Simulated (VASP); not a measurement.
Collinear spin orders of MnAs (space group P6_3/mmc), each at the geometry relaxed in the ferromagnetic state (one order's cell is shown).

Given:

```
MnAs
1.0
    3.64670     0.00000     0.00000
   -1.82335     3.15813     0.00000
    0.00000     0.00000     5.49103
Mn As
2 2
Direct
  0.00000   0.00000   0.00000
  0.00000   0.00000   0.50000
  0.66667   0.33333   0.75000
  0.33333   0.66667   0.25000
```

These are PBE GGA, VASP's PBE PAW potentials (set 64) (plane waves; VASP) values and carry that method's errors. Settings: 400 eV cut-off, 10×10×6 Γ-centred mesh, Gaussian smearing of 0.050 eV, potentials Mn_pv As.

The cells have different k-meshes, which leaves a few meV/atom of noise. The run has a spin-polarised start.

**Question.** Which of these orders lies lowest, and by how much: moments alternating along a1 (doubled cell); moments alternating along a3 (doubled cell); ferromagnetic; moments of sites 2 reversed?

**Answer.** The order «ferromagnetic» comes out lowest, by 2.2 meV/atom, but that lead is within the noise of the differing k-meshes: it and the order alternating along a3 (doubled cell) can't be told apart here. The other two orders lie clearly higher.
| order | energy over the lowest (meV/atom) | largest site moment (μB) |
|---|---|---|
| moments alternating along a1 (doubled cell) | 24.5 | 2.78 |
| moments alternating along a3 (doubled cell) | 2.2 | 2.83 |
| ferromagnetic | 0.0 | 2.86 |
| moments of sites 2 reversed | 27.2 | 2.74 |

The structure comes from a computed database's MnAs entry (P6_3/mmc); how it stands against other phases isn't given here. It was relaxed first, which changed the volume by -9 %.
